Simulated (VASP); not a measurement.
Level of theory: LDA (Ceperley-Alder, Perdew-Zunger) with spin-orbit coupling, VASP's LDA PAW potentials (set 64) (plane waves; VASP).

A VASP calculation is set up with these files.

KPOINTS:
```
kpoints
0
gamma
5 5 6
```

File POSCAR:
```
PtRh3
1
   -1.9191600000     1.9191600000     3.8446450000
    1.9191600000    -1.9191600000     3.8446450000
    1.9191600000     1.9191600000    -3.8446450000
Rh Pt
3 1
Direct
  0.7317790000   0.2659000000   0.5211130000
  0.2592890000   0.7570810000   0.4884300000
  0.4935490000   0.4972820000  -0.0212560000
  0.0153830000  -0.0202630000   0.0117130000
```

### INCAR
```
ALGO = Normal
EDIFF = 1E-6
ENCUT = 300
GGA_COMPAT = .FALSE.
ISIF = 2
ISMEAR = 0
LASPH = .TRUE.
LCHARG = .FALSE.
LMAXMIX = 6
LNONCOLLINEAR = .TRUE.
LORBIT = 11
LREAL = .FALSE.
LSORBIT = .TRUE.
LWAVE = .FALSE.
MAGMOM = 0.0 0.0 0.0 0.0 0.0 0.0 0.0 0.0 0.0 0.0 0.0 0.0
NELM = 100
PREC = Accurate
SIGMA = 0.1
SYSTEM = PtRh3
```

POTCAR, in this order: Rh_pv Pt (LDA.64 set). Program: vasp_ncl.

Output

File OSZICAR:
```
       N       E                     dE             d eps       ncg     rms          rms(c)
DAV:   1     0.521206005608E+03    0.52121E+03   -0.24187E+04 22192   0.127E+03
DAV:   2    -0.125833131483E+02   -0.53379E+03   -0.51197E+03 21460   0.452E+02
DAV:   3    -0.359232510370E+02   -0.23340E+02   -0.21998E+02 21504   0.982E+01
DAV:   4    -0.363581392369E+02   -0.43489E+00   -0.43223E+00 20708   0.123E+01
DAV:   5    -0.363649637450E+02   -0.68245E-02   -0.68217E-02 21056   0.156E+00    0.234E+01
DAV:   6    -0.344263129081E+02    0.19387E+01   -0.67882E+00 20036   0.194E+01    0.120E+01
DAV:   7    -0.345953459425E+02   -0.16903E+00   -0.25587E+00 19912   0.164E+01    0.775E+00
DAV:   8    -0.341759322464E+02    0.41941E+00   -0.13539E+00 19906   0.125E+01    0.384E+00
DAV:   9    -0.341772915522E+02   -0.13593E-02   -0.28057E-01 20462   0.699E+00    0.273E+00
DAV:  10    -0.341341940298E+02    0.43098E-01   -0.10833E-01 20398   0.406E+00    0.649E-01
DAV:  11    -0.341343212613E+02   -0.12723E-03   -0.11237E-02 20086   0.141E+00    0.348E-01
DAV:  12    -0.341333142521E+02    0.10070E-02   -0.29858E-03 20036   0.856E-01    0.992E-02
DAV:  13    -0.341332903815E+02    0.23871E-04   -0.23337E-04 20238   0.162E-01    0.335E-02
DAV:  14    -0.341332937024E+02   -0.33208E-05   -0.18426E-05 20356   0.385E-02    0.132E-02
DAV:  15    -0.341332939328E+02   -0.23038E-06   -0.85579E-07 11630   0.937E-03
   1 F= -.34133294E+02 E0= -.34117709E+02  d E =-.311691E-01  mag=    -0.0000     0.0000     0.0000
```

**OUTCAR**
```
------------------------ aborting loop because EDIFF is reached ----------------------------------------
  FORCE on cell =-STRESS in cart. coord.  units (eV):
  Direction    XX          YY          ZZ          XY          YZ          ZX
  --------------------------------------------------------------------------------------
  Total       -2.4234513     -2.3961083     -1.7736159     -0.0599021     -0.4478691     -0.2724637
  in kB      -68.5498126    -67.7763874    -50.1685504     -1.6943925    -12.6684374     -7.7069170
  external PRESSURE =     -62.1649168 kB  Pullay stress =       0.0000000 kB
  volume of cell :       56.64
      direct lattice vectors                 reciprocal lattice vectors
    -1.919160000  1.919160000  3.844645000     0.000000000  0.260530649  0.130051019
     1.919160000 -1.919160000  3.844645000     0.260530649  0.000000000  0.130051019
     1.919160000  1.919160000 -3.844645000     0.260530649  0.260530649  0.000000000
 POSITION                                       TOTAL-FORCE (eV/Angst)
 -----------------------------------------------------------------------------------
      0.10600      1.89420      1.83223        -1.556194      0.421058      0.866254
      1.89272     -0.01797      2.02974         0.463945      0.605288     -1.419648
      1.88553      1.87120      0.04647         0.598369      0.803354     -0.468126
      1.87323     -1.82827      3.78085         0.493880     -1.829699      1.021520
 -----------------------------------------------------------------------------------
    total drift:                               -0.000495      0.000486     -0.000212
  FREE ENERGIE OF THE ION-ELECTRON SYSTEM (eV)
  ---------------------------------------------------
  free  energy   TOTEN  =       -34.1332939328 eV

  energy  without entropy=      -34.1021248093  energy(sigma->0) =      -34.11770937

 total charge

# of ion       s       p       d       tot
------------------------------------------
    1        0.400   6.295   7.081  13.777
    2        0.399   6.296   7.083  13.778
    3        0.398   6.301   7.072  13.770
    4        0.742   0.701   7.959   9.402
--------------------------------------------------
tot          1.939  19.593  29.195  50.727

 magnetization (x)

# of ion       s       p       d       tot
------------------------------------------
    1        0.000  -0.000   0.000   0.000
    2       -0.000  -0.000  -0.000  -0.000
    3       -0.000   0.000  -0.000  -0.000
    4       -0.000  -0.000   0.000   0.000
--------------------------------------------------
tot          0.000  -0.000   0.000   0.000

 magnetization (y)

# of ion       s       p       d       tot
------------------------------------------
    1       -0.000  -0.000  -0.000  -0.000
    2        0.000   0.000   0.000   0.000
    3       -0.000   0.000  -0.000  -0.000
    4        0.000  -0.000  -0.000  -0.000
--------------------------------------------------
tot         -0.000   0.000  -0.000  -0.000

 magnetization (z)

# of ion       s       p       d       tot
------------------------------------------
    1        0.000  -0.000  -0.000  -0.000
    2       -0.000  -0.000  -0.000  -0.000
    3       -0.000  -0.000  -0.000  -0.000
    4       -0.000   0.000  -0.000  -0.000
--------------------------------------------------
tot         -0.000  -0.000  -0.000  -0.000

 Ion:    1  E_soc:     -0.3105458

 Ion:    2  E_soc:     -0.3092859

 Ion:    3  E_soc:     -0.3082020

 Ion:    4  E_soc:     -0.8453417
```
(Selected blocks of OUTCAR.)

At this cut-off the stress carries a Pulay error, which pulls relaxed volumes low.

The structure comes from a computed database's PtRh3 entry, with the atoms displaced at random from their ideal sites, hence the large forces and the lack of symmetry; how the entry stands against other phases isn't given here. The cell was not relaxed at this level. The k-mesh is coarse (spacing up to 0.39 per Å, 2π included), so the numbers may not be converged in it. The run is one of a series of settings (GGA_COMPAT = .FALSE., LNONCOLLINEAR = .TRUE., LSORBIT = .TRUE., MAGMOM = 0.0 0.0 0.0 0.0 0.0 0.0 0.0 0.0 0.0 0.0 0.0 0.0, program vasp_ncl against the base run), some of them coarse on purpose.
